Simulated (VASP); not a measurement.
Data:

```
SrO
1.0
    3.14061     0.00000     0.00000
    0.00000     3.14061     0.00000
    0.00000     0.00000     3.14061
Sr O
1 1
Direct
  0.00000   0.00000   0.00000
  0.50000   0.50000   0.50000
```

Computed with PBE GGA, VASP's PBE PAW potentials (set 64) (plane waves; VASP). Numerical set-up: 520 eV cut-off, Gaussian smearing of 0.050 eV, potentials Sr_sv O.

### Question
Give the energies of bands 6 to 11 at the high-symmetry points, in eV from the valence-band maximum.

### Answer

| band | Γ | X | M | R |
|---|---|---|---|---|
| 6 | -0.08 | -2.91 | -1.23 | -2.83 |
| 7 | -0.08 | -0.63 | -1.23 | -2.83 |
| 8 | -0.08 | -0.63 | 0.00 | -2.83 |
| 9 | 2.75 | 3.85 | 4.07 | 8.07 |
| 10 | 2.75 | 7.13 | 4.46 | 8.07 |
| 11 | 4.33 | 9.09 | 7.42 | 8.07 |

The gap is indirect, 2.75 eV, from the valence maximum at M to the conduction minimum at Γ.

The structure was generated: SrO was put into the CsCl type type (Pm-3m), which need not be its known phase. It was relaxed first, which changed the volume by -21 %.
